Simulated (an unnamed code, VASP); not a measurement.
# B32H50N32O25 in two plane-wave programs, part 2 of 2

Aim: how closely do two programs agree when they are given the same cell, functional and k mesh? The cell is taken from a series of runs on this material, whose earlier steps may have relaxed, scaled, displaced or heated it; both programs get it as it stands.

VASP 6.6.1 and the unnamed code.

So far: The starting structure; the unnamed code: single point, PBEsol.

## (3) VASP: single point, PBEsol

Level of this step: PBEsol; plane waves and PAW (B, N, O, H) (VASP).

The same cell, functional, mesh and smearing now go to VASP, with its own data sets.

Lines of VASP's logs that name or quote its potential files are left out.

INCAR reads:

```
SYSTEM = B32H50N32O25
PREC = Accurate
ENCUT = 600
EDIFF = 1E-06
NELM = 120
ISMEAR = -1
SIGMA = 0.025
LREAL = Auto
ALGO = Normal
GGA = PS
NBANDS = 325
LORBIT = 11
LWAVE = .FALSE.
LCHARG = .FALSE.
ISIF = 2
LASPH = .TRUE.
GGA_COMPAT = .FALSE.
EFERMI = MIDGAP
```

POSCAR reads:

```
B32H50N32O25
1.0
   10.0000000000      0.0000000000      0.0000000000
    0.0000000000      8.6602500000      0.0000000000
    0.0000000000      0.0000000000     15.4115900000
B N O H
32 32 25 50
Direct
    0.0000000000      0.0000000000      0.0000000000
    0.1250000000      0.2500000000      0.0000000000
    0.0000000000      0.5000000000      0.0000000000
    0.1250000000      0.7500000000      0.0000000000
    0.2500000000      0.0000000000      0.0000000000
    0.3750000000      0.2500000000      0.0000000000
    0.2500000000      0.5000000000      0.0000000000
    0.3750000000      0.7500000000      0.0000000000
    0.5000000000      0.0000000000      0.0000000000
    0.6250000000      0.2500000000      0.0000000000
    0.5000000000      0.5000000000      0.0000000000
    0.6250000000      0.7500000000      0.0000000000
    0.7500000000      0.0000000000      0.0000000000
    0.8750000000      0.2500000000      0.0000000000
    0.7500000000      0.5000000000      0.0000000000
    0.8750000000      0.7500000000      0.0000000000
    0.0000000000      0.1666700000      0.2173700000
    0.1250000000      0.4166600000      0.2173700000
    0.0000000000      0.6666700000      0.2173700000
    0.1250000000      0.9166700000      0.2173700000
    0.2500000000      0.1666700000      0.2173700000
    0.3750000000      0.4166600000      0.2173700000
    0.2500000000      0.6666700000      0.2173700000
    0.3750000000      0.9166700000      0.2173700000
    0.5000000000      0.1666700000      0.2173700000
    0.6250000000      0.4166600000      0.2173700000
    0.5000000000      0.6666700000      0.2173700000
    0.6250000000      0.9166700000      0.2173700000
    0.7500000000      0.1666700000      0.2173700000
    0.8750000000      0.4166600000      0.2173700000
[... 103 atom lines left out ...]
    0.2694000000      0.6259300000      0.4656300000
    0.3435300000      0.7088800000      0.3835300000
    0.0684600000      0.3212900000      0.4141200000
    0.1527600000      0.2290000000      0.4885900000
    0.2747800000      0.6641600000      0.7760000000
    0.4205500000      0.5797800000      0.7703100000
```

KPOINTS reads:

```
Automatic mesh
0
Gamma
1 1 1
0 0 0
```

Potentials, in the order of the species: B, N, O and H (PBE family, release 64).

Started as:

```console
$ export OMP_NUM_THREADS=4
$ mpirun -np 1 vasp_gam
```

Numbers of over 12 decimals in the logs are rounded to 6 here.

Log:

```text
[banner, memory and clock lines left out]
running    1 mpi-ranks, on    1 nodes
[...]
Offloading initialized ...    1 GPUs detected
[...]
|                                                                             |
|               ----> ADVICE to this user running VASP <----                  |
|                                                                             |
|     You enforced a specific xc type in the INCAR file but a different       |
|     [... a line on the potential file left out ...]
|     I HOPE YOU KNOW WHAT YOU ARE DOING!                                     |
|                                                                             |

 LDA part: xc-table for (Slater+PW92), standard interpolation
 POSCAR, INCAR and KPOINTS ok, starting setup
[...]
entering main loop
       N       E                     dE             d eps       ncg     rms          rms(c)
DAV:   1     0.423694228705E+04    0.42369E+04   -0.27533E+05   650   0.152E+03
DAV:   2    -0.590920003375E+03   -0.48279E+04   -0.45815E+04   847   0.369E+02
DAV:   3    -0.103299489418E+04   -0.44207E+03   -0.43767E+03   804   0.118E+02
DAV:   4    -0.104314951253E+04   -0.10155E+02   -0.10126E+02   772   0.188E+01
[...]
DAV:  18    -0.952624316799E+03   -0.89409E-05   -0.39256E-05   740   0.127E-02    0.881E-03
DAV:  19    -0.952624319068E+03   -0.22683E-05   -0.12857E-05   732   0.811E-03    0.441E-03
DAV:  20    -0.952624319392E+03   -0.32443E-06   -0.17278E-06   636   0.300E-03
   1 F= -.95262432E+03 E0= -.95262432E+03  d E =0.000000E+00
```

From OUTCAR (step 3):

```text
  FREE ENERGIE OF THE ION-ELECTRON SYSTEM (eV)
  ---------------------------------------------------
  free  energy   TOTEN  =      -952.6243193921 eV

  energy  without entropy=     -952.6243193921  energy(sigma->0) =     -952.62431939
```

The run ends at a pressure of -0.76 GPa, with forces up to 1.5 eV/Å.

## (4) Comparison

Known differences besides the potentials themselves: the cutoff is 420 eV in the unnamed code and 600 eV in VASP (PREC = Accurate, projectors in real space); the unnamed code makes its cores anew for this functional, VASP keeps those of its PBE data sets. Total energies have different zeros and are not compared.

The two programs side by side:

```tsv
quantity	unnamed code	VASP	difference
pressure (GPa)	-0.78	-0.76	-0.02
gap on the k mesh (eV)	3.643	3.630	+0.013
```

Forces on 10 of the 139 atoms, those with the largest forces and the largest differences (eV/Å; atoms numbered as in POSCAR):

```tsv
atom	unnamed code x, y, z	VASP x, y, z
O87	0.390, 1.022, -1.002	0.450, 0.992, -0.983
H92	-0.165, 0.875, 1.024	-0.157, 0.797, 0.966
H98	-0.959, -0.818, 0.152	-0.914, -0.730, 0.148
H100	-0.001, 0.701, -0.001	0.017, 0.660, 0.111
H101	0.407, -1.254, 0.522	0.385, -1.170, 0.472
H102	0.318, -0.072, 0.221	0.302, 0.042, 0.181
H103	0.700, 0.983, -0.748	0.666, 0.906, -0.692
H123	1.149, -0.098, 0.690	1.069, -0.071, 0.632
H127	-0.657, 0.697, 0.998	-0.610, 0.637, 0.927
H139	-0.160, -0.359, 0.115	-0.073, -0.445, 0.115
```

The forces differ by 40 meV/Å r.m.s., which is 11.5 % of the r.m.s. force of 0.351 eV/Å (both taken over all components). A gap on the mesh is an upper bound, since the band edges may lie between its points.

## (5) Results

| Item | Value |
| --- | --- |
| r.m.s. force difference (single point, PBEsol) | 11 % of the r.m.s. force |

In words: The r.m.s. force difference is 11 % of the r.m.s. force (single point, PBEsol), beyond the 3 % picked in this series as the mark of a large difference. What causes the difference of the single point, PBEsol pair stays open here. Such differences can come from data sets, numerical settings and the points named under the comparisons, not from the functional's error against experiment.

[Lines on the potential files, build, host, timing and source positions are cut from VASP's logs without a mark.]

[Logs are printed without paths, hosts, clocks, repeated set-up lines and the standing remarks that a program may print on its own settings, such as how far it seeks lower states.]

[Hosts, paths, dates, database ids (printed as entryN), source tags and the programs' standing remarks are cut or masked in the printed files.]

[VASP runs that did not converge can be left out without a line of their own.]
